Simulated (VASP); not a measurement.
Calculation: PW91 GGA, VASP's PBE PAW potentials (set 64) (plane waves; VASP).

VASP ran on this input.

INCAR:
```
SYSTEM  =  MgSe
PREC  =  Accurate; ENCUT  =  520; LREAL  =  .FALSE.
LASPH  =  .TRUE.
EDIFF  =  1E-7; NELM  =  100; ALGO  =  Normal
LMAXMIX  =  4
ISMEAR  =  -5
GGA  =  91
ISIF  =  2
LWAVE  =  .FALSE.; LCHARG  =  .TRUE.; LORBIT  =  11
NEDOS  =  601
```

### KPOINTS
```
Regular mesh
0
G
  9 9 9
0 0 0
```

**POSCAR**
```
MgSe
1
    0.0000000000     2.7523214122     2.7523214122
    2.7523214122     0.0000000000     2.7523214122
    2.7523214122     2.7523214122     0.0000000000
Mg Se
1 1
Direct
  0.0000000000   0.0000000000   0.0000000000
  0.5000000000   0.5000000000   0.5000000000
```

POTCAR, in this order: Mg Se (PBE.64 set). Program: vasp_std.

The run wrote:

File OSZICAR:
```
       N       E                     dE             d eps       ncg     rms          rms(c)
DAV:   1     0.242211687381E+02    0.24221E+02   -0.35630E+03   568   0.803E+02
DAV:   2    -0.679706023261E+01   -0.31018E+02   -0.30478E+02   720   0.100E+02
DAV:   3    -0.786960575954E+01   -0.10725E+01   -0.10725E+01   688   0.256E+01
DAV:   4    -0.787297447713E+01   -0.33687E-02   -0.33687E-02   856   0.171E+00
DAV:   5    -0.787297761364E+01   -0.31365E-05   -0.31365E-05   728   0.454E-02    0.299E+00
DAV:   6    -0.759747663689E+01    0.27550E+00   -0.60354E-01   600   0.360E+00    0.189E+00
DAV:   7    -0.755453296761E+01    0.42944E-01   -0.23609E-01   720   0.239E+00    0.954E-01
DAV:   8    -0.755388557308E+01    0.64739E-03   -0.89248E-03   632   0.700E-01    0.232E-01
DAV:   9    -0.755384389511E+01    0.41678E-04   -0.12945E-04   768   0.859E-02    0.142E-01
DAV:  10    -0.755385332648E+01   -0.94314E-05   -0.18680E-04   688   0.709E-02    0.263E-02
DAV:  11    -0.755384768662E+01    0.56399E-05   -0.23803E-05   664   0.245E-02    0.980E-03
DAV:  12    -0.755384778253E+01   -0.95911E-07   -0.14313E-06   792   0.745E-03    0.125E-03
DAV:  13    -0.755384774995E+01    0.32579E-07   -0.77954E-09   368   0.817E-04
   1 F= -.75538477E+01 E0= -.75538477E+01  d E =0.000000E+00
```

OUTCAR:
```
------------------------ aborting loop because EDIFF is reached ----------------------------------------
  FORCE on cell =-STRESS in cart. coord.  units (eV):
  Direction    XX          YY          ZZ          XY          YZ          ZX
  --------------------------------------------------------------------------------------
  Total        0.0023594      0.0023594      0.0023594      0.0000000      0.0000000      0.0000000
  in kB        0.0906538      0.0906538      0.0906538      0.0000000      0.0000000      0.0000000
  external PRESSURE =       0.0906538 kB  Pullay stress =       0.0000000 kB
  volume of cell :       41.70
      direct lattice vectors                 reciprocal lattice vectors
     0.000000000  2.752321412  2.752321412    -0.181664829  0.181664829  0.181664829
     2.752321412  0.000000000  2.752321412     0.181664829 -0.181664829  0.181664829
     2.752321412  2.752321412  0.000000000     0.181664829  0.181664829 -0.181664829
 POSITION                                       TOTAL-FORCE (eV/Angst)
 -----------------------------------------------------------------------------------
      0.00000      0.00000      0.00000         0.000000     -0.000000      0.000000
      2.75232      2.75232      2.75232        -0.000000      0.000000     -0.000000
 -----------------------------------------------------------------------------------
    total drift:                               -0.000000     -0.000000      0.000000
  FREE ENERGIE OF THE ION-ELECTRON SYSTEM (eV)
  ---------------------------------------------------
  free  energy   TOTEN  =        -7.5538477499 eV

  energy  without entropy=       -7.5538477499  energy(sigma->0) =       -7.55384775

 total charge

# of ion       s       p       d       tot
------------------------------------------
    1        0.139   0.116   0.032   0.287
    2        1.436   2.493   0.011   3.940
--------------------------------------------------
tot          1.576   2.609   0.043   4.227
```
(Selected blocks of OUTCAR.)

The compound is MgSe in the rock salt structure. It was relaxed first.
